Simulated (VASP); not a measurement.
These are PBEsol GGA, VASP's PBE PAW potentials (set 64) (plane waves; VASP) values and carry that method's errors.

The input files of a VASP run:

**POSCAR**
```
Si
1.0
  3.8537687706   0.0000000000   0.0000000000
  0.0000000000   3.8537687706   0.0000000000
  0.0000000000   0.0000000000   5.4113945533
Si
4
Cartesian
  0.0000000000   0.0000000000   0.0000000000
  1.9268843853   0.0000000000   1.3528486383
  1.9268843853   1.9268843853   2.7056972767
  0.0000000000   1.9268843853   4.0585459150
```

**INCAR**
```
! general
SYSTEM              = Si
PREC                = Accurate
ENCUT               = 500   ! plane-wave cut-off (eV)
LREAL               = .FALSE.
LASPH               = .TRUE.   ! aspherical one-centre terms

! electronic loop
EDIFF               = 1E-6   ! SCF stop (eV)
NELM                = 100
ALGO                = Normal

! smearing
ISMEAR              = 0
SIGMA               = 0.05

! functional
GGA                 = PS   ! PBEsol

! ions
IBRION              = 2   ! conjugate gradients
NSW                 = 30   ! most ionic steps
ISIF                = 3   ! ions, shape and volume
EDIFFG              = -0.01

! output
LWAVE               = .FALSE.
LCHARG              = .FALSE.

! other
LATTICE_CONSTRAINTS = .FALSE. .FALSE. .TRUE.
```

**KPOINTS**
```
Regular mesh
0
gamma
  6 6 4
```

POTCAR, in this order: Si (PBE.64 set). Program: vasp_std.

The resulting files:

**OSZICAR**
```
       N       E                     dE             d eps       ncg     rms          rms(c)
DAV:   1     0.270218798096E+02    0.27022E+02   -0.58822E+03   720   0.103E+03
DAV:   2    -0.212032802264E+02   -0.48225E+02   -0.44458E+02  1024   0.136E+02
DAV:   3    -0.233757457258E+02   -0.21725E+01   -0.21313E+01   916   0.274E+01
DAV:   4    -0.234135756837E+02   -0.37830E-01   -0.37764E-01   872   0.441E+00
DAV:   5    -0.234143360888E+02   -0.76041E-03   -0.75971E-03   900   0.563E-01    0.700E+00
DAV:   6    -0.231072747987E+02    0.30706E+00   -0.14576E-01   804   0.211E+00    0.422E+00
DAV:   7    -0.229673985814E+02    0.13988E+00   -0.28136E-01   840   0.300E+00    0.247E-01
DAV:   8    -0.229684718685E+02   -0.10733E-02   -0.15544E-02   844   0.843E-01    0.910E-02
DAV:   9    -0.229686000724E+02   -0.12820E-03   -0.49802E-04   884   0.154E-01    0.774E-02
DAV:  10    -0.229686426094E+02   -0.42537E-04   -0.11495E-04   840   0.684E-02    0.343E-02
DAV:  11    -0.229686431566E+02   -0.54726E-06   -0.24871E-06   796   0.116E-02
   1 F= -.22968643E+02 E0= -.22968643E+02  d E =-.229686E+02
       N       E                     dE             d eps       ncg     rms          rms(c)
DAV:   1    -0.229687278398E+02   -0.85230E-04   -0.11801E-03   808   0.210E-01    0.256E-02
DAV:   2    -0.229687182683E+02    0.95716E-05   -0.42764E-05   824   0.434E-02    0.165E-02
DAV:   3    -0.229687106009E+02    0.76673E-05   -0.12022E-05   836   0.194E-02    0.450E-03
DAV:   4    -0.229687104845E+02    0.11649E-06   -0.36760E-07   476   0.459E-03
   2 F= -.22968710E+02 E0= -.22968710E+02  d E =-.673278E-04
```

### OUTCAR
```
------------------------ aborting loop because EDIFF is reached ----------------------------------------
  FORCE on cell =-STRESS in cart. coord.  units (eV):
  Direction    XX          YY          ZZ          XY          YZ          ZX
  --------------------------------------------------------------------------------------
  Total       -0.1280668     -0.1280668      0.0055092      0.0000000      0.0000000      0.0000000
  in kB       -2.5498541     -2.5498541      0.1096909      0.0000000      0.0000000      0.0000000
  external PRESSURE =      -1.6633391 kB  Pullay stress =       0.0000000 kB
  volume of cell :       80.47
      direct lattice vectors                 reciprocal lattice vectors
     3.853768771  0.000000000  0.000000000     0.259486248  0.000000000  0.000000000
     0.000000000  3.853768771  0.000000000     0.000000000  0.259486248  0.000000000
     0.000000000  0.000000000  5.418267820     0.000000000  0.000000000  0.184560829
 POSITION                                       TOTAL-FORCE (eV/Angst)
 -----------------------------------------------------------------------------------
      3.85377      3.85377      0.00000         0.000000      0.000000      0.000000
      1.92688      0.00000      1.35457        -0.000000     -0.000000      0.000000
      1.92688      1.92688      2.70913         0.000000      0.000000     -0.000000
      0.00000      1.92688      4.06370        -0.000000     -0.000000     -0.000000
 -----------------------------------------------------------------------------------
    total drift:                               -0.000000      0.000000      0.000000
  FREE ENERGIE OF THE ION-ELECTRON SYSTEM (eV)
  ---------------------------------------------------
  free  energy   TOTEN  =       -22.9687104845 eV

  energy  without entropy=      -22.9687104845  energy(sigma->0) =      -22.96871048

 reached required accuracy - stopping structural energy minimisation
```
(Selected blocks of OUTCAR.)

### CONTCAR
```
Si
   1.00000000000000
     3.8537687705999999    0.0000000000000000    0.0000000000000000
     0.0000000000000000    3.8537687705999999    0.0000000000000000
     0.0000000000000000    0.0000000000000000    5.4182678195761866
  Si
     4
Direct
     1.0000000000000000    1.0000000000000000    0.0000000000000000
     0.5000000000000000    0.0000000000000000    0.2500000000000000
     0.5000000000000000    0.5000000000000000    0.5000000000000000
     0.0000000000000000    0.5000000000000000    0.7500000000000000
```

The compound is Si in the diamond structure. This cell is a film held at a nominal in-plane strain of +0 % and +0 %, with only the third axis free to relax. Unstrained diamond is cubic, so c should equal √2 a. Here c comes out shorter and the in-plane stress shows that the film is still slightly stretched: the fixed in-plane lengths aren't quite the equilibrium ones, and the k-mesh doesn't keep the cubic symmetry. The small tetragonal distortion is thus an artefact of the set-up, not a property of silicon. Symmetry was kept, so distortions that lower it aren't found.
